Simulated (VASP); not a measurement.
MgSe (rock salt), at 0.96 of the tabulated volume:

```
MgSe
1.0
    0.00000     2.69310     2.69310
    2.69310     0.00000     2.69310
    2.69310     2.69310     0.00000
Mg Se
1 1
Cartesian
  0.00000   0.00000   0.00000
  2.69310   2.69310   2.69310
```

The lowest empty band near X, direction along the valley's axis, from mBJ (TB09) with spin-orbit coupling in VASP (PAW); its two spin partners are averaged. The gap over the points computed is 2.71 eV, and the next band on that side lies 1.70 eV away at the edge.

Numerical set-up: 400 eV cut-off, 10×10×10 Γ-centred mesh, Gaussian smearing of 0.050 eV, potentials Mg Se.

| distance from the edge in k (1/Å) | distance in energy (meV) |
|---|---|
| 0.025 | 4.7 |
| 0.035 | 9.2 |
| 0.050 | 18.6 |
| 0.070 | 36.3 |

Question: Fit E(1 + αE) = ħ²k²/2m* (ħ²/2m0 = 3.810 eV Å²) and predict the row at 0.095 1/Å.

Answer: The rows don't resolve α, so a parabola serves: the electron mass is m* = 0.513 m0, and so 67.0 meV. The run gave 66.7 meV, -0.3 meV from the fit.

Left out are points under 3 meV from the edge, since the levels carry 0.1 meV, and points farther than half the way to the next band.

The compound is MgSe in the rock salt structure. The cell was not relaxed at this level.
